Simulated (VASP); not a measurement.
These are LDA (Ceperley-Alder, Perdew-Zunger), VASP's LDA PAW potentials (set 64) (plane waves; VASP) values and carry that method's errors.

The input files of a VASP run:

**POSCAR**
```
SnTe
1
    0.0000000000     3.1784550873     3.1784550873
    3.1784550873     0.0000000000     3.1784550873
    3.1784550873     3.1784550873     0.0000000000
Sn Te
1 1
Direct
  0.0000000000   0.0000000000   0.0000000000
  0.5000000000   0.5000000000   0.5000000000
```

INCAR:
```
SYSTEM = SnTe
PREC = Accurate
ENCUT = 400
EDIFF = 1E-7
NELM = 100
ALGO = Normal
LREAL = .FALSE.
LASPH = .TRUE.
ISMEAR = 0
SIGMA = 0.05
LMAXMIX = 4
LWAVE = .TRUE.
LCHARG = .FALSE.
LORBIT = 11
ISIF = 2
```

**KPOINTS_OPT**
```
k-points along high-symmetry lines
16
Line-mode
Reciprocal
  0.000000   0.000000   0.000000 ! GAMMA
  0.500000   0.000000   0.500000 ! X

  0.500000   0.000000   0.500000 ! X
  0.625000   0.250000   0.625000 ! U

  0.375000   0.375000   0.750000 ! K
  0.000000   0.000000   0.000000 ! GAMMA

  0.000000   0.000000   0.000000 ! GAMMA
  0.500000   0.500000   0.500000 ! L

  0.500000   0.500000   0.500000 ! L
  0.500000   0.250000   0.750000 ! W

  0.500000   0.250000   0.750000 ! W
  0.500000   0.000000   0.500000 ! X
```

KPOINTS:
```
Automatic mesh
0
Gamma
8 8 8
0 0 0
```

POTCAR, in this order: Sn_d Te (LDA.64 set). Program: vasp_std.

Output

**OSZICAR**
```
       N       E                     dE             d eps       ncg     rms          rms(c)
DAV:   1     0.116608835524E+03    0.11661E+03   -0.84887E+03   818   0.137E+03
DAV:   2     0.119728388882E+01   -0.11541E+03   -0.11365E+03   878   0.338E+02
DAV:   3    -0.860360538975E+01   -0.98009E+01   -0.97147E+01  1052   0.942E+01
DAV:   4    -0.886378229119E+01   -0.26018E+00   -0.26012E+00   940   0.170E+01
DAV:   5    -0.887487885435E+01   -0.11097E-01   -0.11096E-01  1156   0.327E+00    0.433E+00
DAV:   6    -0.880761759909E+01    0.67261E-01   -0.15642E-01  1086   0.306E+00    0.280E+00
DAV:   7    -0.880327037467E+01    0.43472E-02   -0.45262E-02   996   0.124E+00    0.823E-01
DAV:   8    -0.880247937090E+01    0.79100E-03   -0.62007E-03   938   0.732E-01    0.153E-01
DAV:   9    -0.880248635449E+01   -0.69836E-05   -0.59738E-04  1052   0.226E-01    0.485E-02
DAV:  10    -0.880247449232E+01    0.11862E-04   -0.43700E-05   946   0.574E-02    0.306E-02
DAV:  11    -0.880247217519E+01    0.23171E-05   -0.27179E-05  1016   0.409E-02    0.169E-02
DAV:  12    -0.880247222263E+01   -0.47442E-07   -0.20010E-06   866   0.854E-03    0.122E-02
DAV:  13    -0.880247220165E+01    0.20982E-07   -0.49777E-08   486   0.202E-03
   1 F= -.88024722E+01 E0= -.88022939E+01  d E =-.356590E-03
       N       E                     dE             ncg
       N       E                     dE             ncg
       N       E                     dE             ncg
       N       E                     dE             ncg
```

**OUTCAR**
```
------------------------ aborting loop because EDIFF is reached ----------------------------------------
  FORCE on cell =-STRESS in cart. coord.  units (eV):
  Direction    XX          YY          ZZ          XY          YZ          ZX
  --------------------------------------------------------------------------------------
  Total       -1.0203226     -1.0203226     -1.0203226      0.0000000      0.0000000      0.0000000
  in kB      -25.4548092    -25.4548092    -25.4548092      0.0000000      0.0000000      0.0000000
  external PRESSURE =     -25.4548092 kB  Pullay stress =       0.0000000 kB
  volume of cell :       64.22
      direct lattice vectors                 reciprocal lattice vectors
     0.000000000  3.178455087  3.178455087    -0.157309129  0.157309129  0.157309129
     3.178455087  0.000000000  3.178455087     0.157309129 -0.157309129  0.157309129
     3.178455087  3.178455087  0.000000000     0.157309129  0.157309129 -0.157309129
 POSITION                                       TOTAL-FORCE (eV/Angst)
 -----------------------------------------------------------------------------------
      0.00000      0.00000      0.00000         0.000000      0.000000      0.000000
      3.17846      3.17846      3.17846         0.000000     -0.000000     -0.000000
 -----------------------------------------------------------------------------------
    total drift:                               -0.000000      0.000000      0.000000
  FREE ENERGIE OF THE ION-ELECTRON SYSTEM (eV)
  ---------------------------------------------------
  free  energy   TOTEN  =        -8.8024722016 eV

  energy  without entropy=       -8.8021156112  energy(sigma->0) =       -8.80229391

 total charge

# of ion       s       p       d       tot
------------------------------------------
    1        1.378   0.733   9.978  12.089
    2        1.391   1.960   0.028   3.379
--------------------------------------------------
tot          2.769   2.694  10.006  15.468
```
(Selected blocks of OUTCAR.)

The compound is SnTe in the rock salt structure, which distorts at low temperature. This cell is one point of a volume scan, at 1.06 of the reference volume.
